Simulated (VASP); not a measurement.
```yaml
crystal:
  lattice:
    - [-1.73124, 1.73124, 1.71410]
    - [1.73124, -1.73124, 1.71410]
    - [1.69696, 1.69696, -1.71410]
  atoms:
    - { symbol: Li, position: [0.00000, 0.00000, 0.00000] }
```

Calculation: PBE GGA, VASP's PBE PAW potentials (set 64) (plane waves; VASP). Run with 600 eV cut-off, 14×14×14 Γ-centred mesh, first-order Methfessel-Paxton smearing of 0.10 eV, potentials Li_sv.

**Question.** What does the run give for the energy per atom (σ→0), band gap (on the k-mesh) with the smallest direct gap where there is one?

**Answer.** 
The band gap (on the k-mesh) comes out as none (metal, semimetal or under 0.01 eV) and the energy per atom (σ→0) comes out as -1.902 eV/atom.

Only differences to runs with the same potentials and settings are physical.

The compound is Li in the bcc structure. This cell was strained or had an atom moved on purpose.
